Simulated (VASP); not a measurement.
# Settings for GeF₂: self-consistent run

GeF₂, molecule in box, 3 atoms in the cell. PBE; PAW potentials F, Ge_d (PBE set). VASP 6.6.1. The cell is changed on purpose: last atom moved by 0.04 Å along z.

Wanted: energy within 2 meV/atom.

What the run is for: energy.

POSCAR:
```
GeF2
1.0
   11.0000000000      0.0000000000      0.0000000000
    0.0000000000     12.0000000000      0.0000000000
    0.0000000000      0.0000000000     10.0000000000
F Ge
2 1
Direct
    0.4414818200      0.4003375000      0.4625150000
    0.5054363600      0.6031625000      0.5286750000
    0.5608818200      0.4675541700      0.5482850000
```

The series start from Plane-wave cutoff (eV): 520; Precision mode (PREC): Accurate; Projection operators (LREAL): False; Electronic algorithm: ALGO=Normal; Density mixing: defaults. Each series keeps the choices made before it, and each single choice may use up half of a tolerance.

## Plane-wave cutoff (eV)

| Plane-wave cutoff (eV) | Energy less reference (meV/atom) | SCF iterations |
|---|---|---|
| 400 | -3.7 | 28 |
| 460 | 1.6 | 26 |
| 520 | 3.2 | 26 |
| 600 | 1.9 | 27 |
| 720 (reference) | 0.0 | 27 |

## Precision mode (PREC)

| Precision mode (PREC) | Energy less reference (meV/atom) | SCF iterations | Time (s) |
|---|---|---|---|
| SingleN | 0.4 | 27 | 16 |
| Normal | 0.0 | 27 | 38 |
| Accurate (reference) | 0.0 | 27 | 92 |

## Projection operators (LREAL)

| Projection operators (LREAL) | Energy less reference (meV/atom) | SCF iterations | Time (s) |
|---|---|---|---|
| False | 0.0 | 27 | 16 |
| Auto, ROPT -0.0001 | -0.2 | 27 | 19 |
| Auto, ROPT -0.00025 | -0.5 | 27 | 20 |
| Auto, ROPT -0.0005 | 0.1 | 27 | 22 |
| Auto, ROPT -0.001 | 0.9 | 27 | 22 |
| Auto, ROPT -0.002 | -1.2 | 27 | 22 |

## Electronic algorithm

| Electronic algorithm | Energy less reference (meV/atom) | SCF iterations | Time (s) |
|---|---|---|---|
| ALGO=Normal | 0.0 | 27 | 16 |
| ALGO=Fast | 0.0 | 27 | 22 |
| ALGO=VeryFast | no result | 120 | 131 |
| ALGO=All ISEARCH=1 | 0.0 | 22 | 15 |
| ALGO=All ISEARCH=0 | 0.0 | 22 | 14 |
| ALGO=Damped TIME=0.4 | 0.0 | 27 | 14 |
| ALGO=Damped TIME=0.1 | 0.0 | 49 | 23 |
| ALGO=Old Fast | 0.0 | 26 | 18 |

## Density mixing

| Density mixing | Energy less reference (meV/atom) | SCF iterations | Time (s) |
|---|---|---|---|
| defaults | 0.0 | 27 | 16 |
| AMIN=0.01 | 0.0 | 28 | 18 |
| AMIX=0.2 AMIN=0.01 | 0.0 | 32 | 21 |
| BMIX=3.0 AMIN=0.01 | 0.0 | 50 | 34 |
| AMIX=0.1 BMIX=0.0001 | 0.0 | 22 | 14 |
| AMIX=0.4 AMIN=0.6 IMIX=2 | 0.0 | 39 | 24 |
| AMIX=0.8 | 0.0 | 24 | 14 |
| AMIX=0.1 | 0.0 | 22 | 15 |

## Question

The rows run from the loosest to the tightest (no order: projection operators, electronic algorithm, density mixing). For each series: choose the loosest value from which every tighter one stays within half of the tolerance; where there is no order, keep the first row unless others stay within half of the tolerance and take at least 30 % less time, and then take the fastest.

## Answer

- Plane-wave cutoff (eV): 720, the tightest run, since the next looser one is off by more than half of the tolerance (convergence isn't shown beyond it)
- Precision mode (PREC): SingleN
- Projection operators (LREAL): False
- Electronic algorithm: ALGO=Normal
- Density mixing: defaults

## All choices together

| Input | Energy less reference (meV/atom) | Time (s) |
|---|---|---|
| the program's defaults (naive) | -2.1 | 10 |
| chosen settings | 0.4 | 16 |
| reference settings throughout | 0.0 | 92 |

The chosen settings stay within the tolerance of the reference run, but the reference itself isn't shown to be converged in: Plane-wave cutoff (eV).

## The input

INCAR:
```
GGA = PE
ISMEAR = 0
SIGMA = 0.03
LWAVE = F
LCHARG = F
ISIF = 0
PREC = SingleN
LASPH = T
LREAL = F
ALGO = Normal
EDIFF = 1E-6
NELM = 120
GGA_COMPAT = F
ENCUT = 720
EFERMI = MIDGAP
NELMDL = -8
```

KPOINTS:
```
k-points
0
Gamma
  1 1 1
```

Commands:
```
cat potpaw_PBE.64/F/POTCAR potpaw_PBE.64/Ge_d/POTCAR > POTCAR
mpirun -np 1 vasp_gam > vasp.out
```

The chosen input took VASP 6.6.1 16 s on 1 core (AMD EPYC 9R45 (Zen 5)), a shared host.

## An input that fails: too few electronic steps

The electronic loop stops at its limit of 4 steps.

Changes against the starting input:
```
- NELM = 120
+ NELM = 4
```
